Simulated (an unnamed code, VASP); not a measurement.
# NbBPSeO (2H-NbOSe under honeycomb BP, AB): VASP beside the unnamed code, part 2 of 2

Aim: how closely do two programs agree when they are given the same cell, functional and k mesh? Of the first pair: The structure shown is the start of the unnamed-code relaxation below; VASP solves that cell, so the two are compared at the walk's first step.

VASP 6.6.1 and the unnamed code.

So far: Starting point; the unnamed code: relaxation, PBE with D3(BJ); VASP: single point, PBE with D3(BJ), start cell, pair 1.

## 3. VASP: single point, PBE with D3(BJ), start cell, pair 1 (continued)

Level of this step: PBE with D3(BJ); plane waves and PAW (Se, Nb_sv, O, P, B) (VASP).

Numbers of over 12 decimals in the logs are rounded to 6 here.

Parts of OUTCAR (step 3):

```text
ion  position               nearest neighbor table
   1  0.333  0.667  0.250-   2 2.70   2 2.70   2 2.70
   2  1.000  1.000  0.304-   3 2.16   3 2.16   3 2.16   1 2.70   1 2.70   1 2.70
   3  0.333  0.667  0.335-   2 2.16   2 2.16   2 2.16
   4  1.000  1.000  0.419-   5 1.85   5 1.85   5 1.85
   5  0.667  0.333  0.419-   4 1.85   4 1.85   4 1.85

  LATTYP: Found a hexagonal cell.
 ALAT       =     3.2101160000
 C/A-ratio  =    11.2203340938

 Subroutine GETGRP returns: Found  6 space group operations
 (whereof  6 operations were pure point group operations)

The static configuration has the point symmetry C_3v.

 Found     19 irreducible k-points:

   k-points           NKPTS =     19   k-points in BZ     NKDIM =     19   number of bands    NBANDS=     22

   dimension x,y,z NGX =    24 NGY =   24 NGZ =  270
   dimension x,y,z NGXF=    48 NGYF=   48 NGZF=  540

   ENCUT  =  520.0 eV  38.22 Ry    6.18 a.u.   5.97  5.97 66.97*2*pi/ulx,y,z

   NELECT =      33.0000    total number of electrons

 k-points in reciprocal lattice and weights: Automatic mesh
   0.00000000  0.00000000  0.00000000       0.007
   0.08333333  0.00000000  0.00000000       0.042
   0.16666667 -0.00000000  0.00000000       0.042
   0.25000000  0.00000000  0.00000000       0.042
   0.33333333  0.00000000  0.00000000       0.042
   0.41666667  0.00000000  0.00000000       0.042
   0.50000000  0.00000000  0.00000000       0.021
   0.08333333  0.08333333  0.00000000       0.042
   0.16666667  0.08333333  0.00000000       0.083
[...]
0.33333333  0.25000000  0.00000000       0.083
   0.33333333  0.33333333  0.00000000       0.014

 dipolmoment           0.000000      0.000000      0.004993 electrons x Angstroem

 average (electrostatic) potential at core
       1 -60.5186       2 -91.8876       3 -78.3861       4 -90.7868       5 -34.8413

 E-fermi :  -2.4901

 k-point     1 :       0.0000    0.0000    0.0000
  band No.  band energies     occupation
    ...
     12      -5.2959      2.00000
     13      -4.0324      2.00000
     14      -4.0324      2.00000
     15      -2.7031      1.97217
     16      -2.7031      1.97217
     17      -1.5594      0.00000
     18       0.5781      0.00000
     19       0.5781      0.00000
     20       0.6590      0.00000
     21       0.6590      0.00000
    ...

 k-point     2 :       0.0833    0.0000    0.0000
  band No.  band energies     occupation
    ...
     12      -5.2211      2.00000
     13      -4.5690      2.00000
     14      -4.2366      2.00000
     15      -3.0313      1.99996
     16      -2.7795      1.99389
     17      -1.6500      0.00000
     18       0.2082      0.00000
     19       0.4613      0.00000
     20       0.5726      0.00000
     21       0.8388      0.00000
    ...

 k-point     3 :       0.1667   -0.0000    0.0000
  band No.  band energies     occupation
    ...
     12      -5.8319      2.00000
     13      -5.0726      2.00000
     14      -4.7079      2.00000
     15      -3.8771      2.00000
     16      -2.9366      1.99974
     17      -2.0241      0.00018
     18      -0.2803      0.00000
     19       0.2936      0.00000
     20       0.6719      0.00000
     21       1.1725      0.00000
    ...

 Edisp (eV)   -1.20221

  Total      -2.52322    -2.52322    -5.68661     0.00000     0.00000     0.00000
  in kB     -12.57670   -12.57670   -28.34427     0.00000     0.00000     0.00000
  external pressure =      -17.83 kB  Pullay stress =        0.00 kB

  energy-cutoff  :      520.00
  volume of cell :      321.44
      direct lattice vectors                 reciprocal lattice vectors
     3.210116000  0.000000000  0.000000000     0.311515223  0.179853398  0.000000000
    -1.605058000  2.780042000  0.000000000     0.000000000  0.359706796  0.000000000
     0.000000000  0.000000000 36.018574000     0.000000000  0.000000000  0.027763453

 POSITION                                       TOTAL-FORCE (eV/Angst)
 -----------------------------------------------------------------------------------
      0.00000      1.85336      9.00000         0.000000      0.000000      1.934527
      1.60506      2.78004     10.95786         0.000000      0.000000     -0.366827
      0.00000      1.85336     12.05929        -0.000000     -0.000000     -1.525659
      1.60506      2.78004     15.10929         0.000000      0.000000     -0.058736
      1.60506      0.92668     15.10929        -0.000000      0.000000      0.016695
 -----------------------------------------------------------------------------------
    total drift:                               -0.000000      0.001159     -0.000688

  FREE ENERGIE OF THE ION-ELECTRON SYSTEM (eV)
  ---------------------------------------------------
  free  energy   TOTEN  =       -36.3093317813 eV

  energy  without entropy=      -36.2667478318  energy(sigma->0) =      -36.28803981

 vacuum level on the upper side and lower side of the slab         2.738         2.637

 total charge
# of ion       s       p       d       tot
------------------------------------------
    1        1.485   2.287   0.046   3.818
    2        2.147   6.029   2.271  10.447
    3        1.573   3.372   0.000   4.946
    4        0.993   1.619   0.000   2.611
    5        0.700   1.248   0.000   1.948
--------------------------------------------------
tot          6.898  14.555   2.317  23.769

[... 3 further parts left out ...]
```

## 4. Comparison

Known differences besides the potentials themselves: the unnamed code cuts the interaction across the vacuum, VASP repeats the sheet with a dipole correction (LDIPOL); the data sets hold 43 valence electrons in the unnamed code (on its default PAW (the set named soft_2) files) and 33 in VASP; the cutoff is 420 eV in the unnamed code and 520 eV in VASP. Total energies have different zeros and are not compared.

Forces (eV/Å; atoms numbered as in POSCAR):

| atom | unnamed code x, y, z | VASP x, y, z |
| --- | --- | --- |
| Se1 | 0.000, 0.000, 1.933 | 0.000, 0.000, 1.935 |
| Nb2 | 0.000, 0.000, -0.366 | 0.000, 0.000, -0.367 |
| O3 | 0.000, 0.000, -1.525 | 0.000, 0.000, -1.526 |
| P4 | 0.000, 0.000, -0.059 | 0.000, 0.000, -0.059 |
| B5 | 0.000, 0.000, 0.016 | 0.000, 0.000, 0.017 |

The forces differ by 0.5 meV/Å r.m.s., which is 0.1 % of the r.m.s. force of 0.643 eV/Å (both taken over all components). Where the cell holds vacuum, a pressure given here is an average over it and none of the material.

## 5. The unnamed code: relaxation, PBE with D3(BJ)

This run makes the geometry at which the two programs are then compared.

The structure compared here is the end of the unnamed-code relaxation.

This is the run of step 2 again, met here at its other cell.

## 6. VASP: single point, PBE with D3(BJ), relaxed cell, pair 2

The same cell, functional, mesh and smearing now go to VASP, with its own data sets.

INCAR reads:

```
SYSTEM = NbBPSeO
PREC = Accurate
ENCUT = 520
EDIFF = 1E-06
NELM = 120
ISMEAR = -1
SIGMA = 0.05
LREAL = .FALSE.
ALGO = Normal
GGA = PE
IVDW = 12
NBANDS = 22
LASPH = .TRUE.
LORBIT = 11
LWAVE = .FALSE.
LCHARG = .FALSE.
ISIF = 2
LDIPOL = .TRUE.
IDIPOL = 3
DIPOL = 0.5 0.5 0.346
LVHAR = .TRUE.
GGA_COMPAT = .FALSE.
NELMDL = -8
KPAR = 2
```

POSCAR reads:

```
NbBPSeO
1.0
    3.2015600062      0.0000000000      0.0000000000
   -1.6007800031      2.7726322971      0.0000000000
    0.0000000000      0.0000000000     36.0185741411
Se Nb O P B
1 1 1 1 1
Direct
    0.3333333333      0.6666666667      0.2556422612
    1.0000000000      0.0000000000      0.3062414255
    0.3333333333      0.6666666667      0.3338946831
    1.0000000000      0.0000000000      0.4158276126
    0.6666666666      0.3333333334      0.4162725816
```

KPOINTS reads:

```
Automatic mesh
0
Gamma
12 12 1
0 0 0
```

Potentials, in the order of the species: Se, Nb_sv, O, P and B (PBE family, release 64).

Started as:

```sh
$ mpirun -np 2 vasp_std
```

What it wrote:

```text
[... set-up lines as in an earlier step ...]
 entering main loop
       N       E                     dE             d eps       ncg     rms          rms(c)
DAV:   1     0.260142301920E+03    0.26014E+03   -0.14036E+04  1084   0.112E+03
DAV:   2    -0.366924094410E+01   -0.26381E+03   -0.25419E+03  1250   0.299E+02
DAV:   3    -0.377008785277E+02   -0.34032E+02   -0.33605E+02  1360   0.103E+02
DAV:   4    -0.393441550058E+02   -0.16433E+01   -0.16307E+01  1320   0.253E+01
[...]
DAV:  26    -0.352910661201E+02   -0.20832E-05   -0.53795E-08   592   0.119E-03    0.191E-04
DAV:  27    -0.352910690388E+02   -0.29188E-05   -0.10450E-07   628   0.116E-03    0.178E-04
DAV:  28    -0.352910699121E+02   -0.87326E-06   -0.38995E-08   598   0.847E-04
   1 F= -.36545309E+02 E0= -.36525207E+02  d E =-.402040E-01
```

Parts of OUTCAR (step 6):

```text
 Edisp (eV)   -1.25424

  Total      -0.08555    -0.08555    -0.03531     0.00000     0.00000    -0.00000
  in kB      -0.42871    -0.42871    -0.17694     0.00000     0.00000    -0.00000
  external pressure =       -0.34 kB  Pullay stress =        0.00 kB

 POSITION                                       TOTAL-FORCE (eV/Angst)
 -----------------------------------------------------------------------------------
     -0.00000      1.84842      9.20787         0.000000     -0.000000     -0.004135
      0.00000      0.00000     11.03038        -0.000000      0.000000      0.007216
     -0.00000      1.84842     12.02641        -0.000000     -0.000000     -0.004551
      0.00000      0.00000     14.97752        -0.000000      0.000000      0.000426
      1.60078      0.92421     14.99354        -0.000000      0.000000      0.001043
 -----------------------------------------------------------------------------------
    total drift:                                0.000000     -0.000000      0.000392

  FREE ENERGIE OF THE ION-ELECTRON SYSTEM (eV)
  ---------------------------------------------------
  free  energy   TOTEN  =       -36.5453093421 eV

  energy  without entropy=      -36.5051052968  energy(sigma->0) =      -36.52520732

[... 1 part as in an earlier step ...]

[... 2 further parts left out ...]
[key lines of the parts left out:]
E-fermi :  -2.4723
```

## 7. Differences

What differs besides the data sets and the points named for the pairs above, as far as they apply: the data sets hold 43 valence electrons in the unnamed code (on its default PAW (the set named soft_2) files) and 33 in VASP. Total energies have different zeros and are not compared.

The largest component of a force difference here is 7 meV/Å. Where the cell holds vacuum, a pressure given here is an average over it and none of the material.

## 8. Outcome

```yaml
r_m_s_force_difference_single_point_pbe_with_d3_bj_start_cell_pair_1: 0.072 % of the r.m.s. force
r_m_s_force_difference_single_point_pbe_with_d3_bj_relaxed_cell_pair_2: 2.2 meV/Å
```

In words: The r.m.s. force difference is 2.2 meV/Å (single point, PBE with D3(BJ), relaxed cell, pair 2), within the 12 meV/Å picked in this series as the mark of a large difference. The data sets hold unlike numbers of valence electrons (43 in the unnamed code and 33 in VASP), so part of the differences may come from the potentials. How closely two codes agree says nothing of how well the functional describes the real material.

[Lines on the potential files, build, host, timing and source positions are cut from VASP's logs without a mark.]

[Logs are printed without paths, hosts, clocks, repeated set-up lines and the standing remarks that a program may print on its own settings, such as how far it seeks lower states.]

[Hosts, paths, dates, database ids (printed as entryN), source tags and the programs' standing remarks are cut or masked in the printed files.]

[VASP runs that did not converge can be left out without a line of their own.]
